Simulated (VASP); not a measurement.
Method: PBE GGA, VASP's PBE PAW potentials (set 64) (plane waves; VASP 6.6.1).

A VASP calculation is set up with these files.

File KPOINTS:
```
k-points along high-symmetry lines
10
Line-mode
Reciprocal
  0.000000   0.000000   0.000000 ! GAMMA
 -0.000000   0.000000   0.500000 ! X

 -0.000000   0.000000   0.500000 ! X
  0.250000   0.250000   0.250000 ! P

  0.250000   0.250000   0.250000 ! P
  0.000000   0.500000  -0.000000 ! N

  0.000000   0.500000  -0.000000 ! N
  0.000000   0.000000   0.000000 ! GAMMA

  0.000000   0.000000   0.000000 ! GAMMA
  0.500000   0.500000  -0.500000 ! M

  0.500000   0.500000  -0.500000 ! M
  0.357770   0.642230  -0.357770 ! S

 -0.357770   0.357770   0.357770 ! S_0
  0.000000   0.000000   0.000000 ! GAMMA

 -0.000000   0.000000   0.500000 ! X
 -0.215539   0.215539   0.500000 ! R

  0.500000   0.500000  -0.215539 ! G
  0.500000   0.500000  -0.500000 ! M
```

### POSCAR
```
In
1
   -1.6427300708     1.6427300708     2.5343833791
    1.6427300708    -1.6427300708     2.5343833791
    1.6427300708     1.6427300708    -2.5343833791
In
1
Direct
  0.0000000000   0.0000000000   0.0000000000
```

INCAR:
```
ALGO = Normal
EDIFF = 1E-7
ENCUT = 520
GGA = PE
ICHARG = 11
ISMEAR = 0
LASPH = .True.
LCHARG = .False.
LMAXMIX = 4
LORBIT = 11
LREAL = .False.
LWAVE = .False.
NELM = 100
PREC = Accurate
SIGMA = 0.05
SYSTEM = In
```

POTCAR, in this order: In_d (PBE.64 set). Program: vasp_std. Read from the step before: CHGCAR.

The run wrote:

**OSZICAR**
```
       N       E                     dE             d eps       ncg     rms          rms(c)
DAV:   1     0.717486016373E+02    0.71749E+02   -0.65958E+03  1800   0.163E+03
DAV:   2     0.810454387067E+00   -0.70938E+02   -0.69800E+02  1820   0.278E+02
DAV:   3    -0.193331563401E+01   -0.27438E+01   -0.27346E+01  2180   0.653E+01
DAV:   4    -0.198834571658E+01   -0.55030E-01   -0.55017E-01  2346   0.922E+00
DAV:   5    -0.199048173989E+01   -0.21360E-02   -0.21359E-02  2236   0.142E+00
DAV:   6    -0.199061546609E+01   -0.13373E-03   -0.13372E-03  2546   0.270E-01
DAV:   7    -0.199061618991E+01   -0.72382E-06   -0.72394E-06  2266   0.239E-02
DAV:   8    -0.199061620303E+01   -0.13123E-07   -0.13656E-07  1880   0.321E-03
   1 F= -.19906162E+01 E0= -.19903265E+01  d E =-.579390E-03
```

OUTCAR:
```
 val. band max:        6.0636817309   @ k =   0.0000   0.3889   0.0000

 cond. band min:       6.1306316556   @ k =   0.5000   0.5000  -0.2788



 k-point     1 :       0.0000    0.0000    0.0000
  band No.  band energies     occupation
      1      -7.6404      2.00000
      2      -7.5288      2.00000
      3      -7.5288      2.00000
      4      -7.4750      2.00000
      5      -7.3624      2.00000
      6      -2.2156      2.00000
      7      17.1700      0.00000
      8      17.1700      0.00000
      9      17.3322      0.00000
     10      18.5308      0.00000

 k-point     2 :       0.0000    0.0000    0.0556
  band No.  band energies     occupation
      1      -7.6280      2.00000
      2      -7.5352      2.00000
      3      -7.5221      2.00000
      4      -7.4713      2.00000
      5      -7.3677      2.00000
      6      -2.1237      2.00000
      7      16.5652      0.00000
      8      16.7558      0.00000
      9      16.8085      0.00000
     10      18.0378      0.00000

 k-point     3 :       0.0000    0.0000    0.1111
  band No.  band energies     occupation
      1      -7.5917      2.00000
      2      -7.5537      2.00000
      3      -7.5026      2.00000
      4      -7.4631      2.00000
      5      -7.3817      2.00000
      6      -1.8468      2.00000
      7      15.4110      0.00000
      8      15.6497      0.00000
      9      15.9875      0.00000
     10      17.1947      0.00000

 k-point     4 :       0.0000    0.0000    0.1667
  band No.  band energies     occupation
      1      -7.5819      2.00000
      2      -7.5351      2.00000
      3      -7.4721      2.00000
      4      -7.4641      2.00000
      5      -7.3924      2.00000
      6      -1.3825      2.00000
      7      14.2163      0.00000
      8      14.5073      0.00000
      9      15.0062      0.00000
     10      16.3943      0.00000

 k-point     5 :       0.0000    0.0000    0.2222
  band No.  band energies     occupation
...
```

The density is held fixed in this step, so its total energy and stress have no physical meaning. Unless said otherwise, spin-orbit coupling is left out, though it shifts the bands of the heavy elements here.

The crystal is In in the bct structure. It was relaxed first. It is a metal: the printed valence band maximum and conduction band minimum are only the highest filled and lowest empty levels among the sampled k-points, and the space between them is no band gap.
